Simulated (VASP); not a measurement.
A 71-atom supercell of GaN (wurtzite) holds Mg on the Ga site with a neighbouring N vacancy in charge state -1. It is computed twice, with the total moment held at 1 and at 3 μB, each time as a single HSE06 run at fixed atomic positions from a PBE relaxation; the positions differ between the two states, so the energy difference is not a vertical one. The numbers are results of HSE06 screened hybrid, VASP's PBE PAW potentials (set 64) (plane waves; VASP), not measurements. Run with PREC = Normal, LREAL = Auto, ISYM = 0, NELECT = 283.0, EDIFF = 1E-5, 400 eV cut-off, 1×1×1 Γ-centred mesh, Gaussian smearing of 0.050 eV, potentials Ga N Mg.

The cell is charged, with a uniform compensating background. The supercell is sampled at Γ alone, which is coarse: total energies, pressure and levels can be off, energies of defects by several tenths of an eV. With 1 μB, the Ga atoms next to the vacancy carry only about 0.01 μB each, much like Ga atoms farther away: the unpaired electron is spread through the cell like a conduction electron, not bound at the defect, so the energy difference between the spin states also depends on the cell's size.

Q: Which spin state lies lower, and by how much?

A: The state with 1 μB lies lower, by 3.20 eV.

The cell is a supercell with a defect, built from GaN (wurtzite). The cell's shape comes from a PBE relaxation.
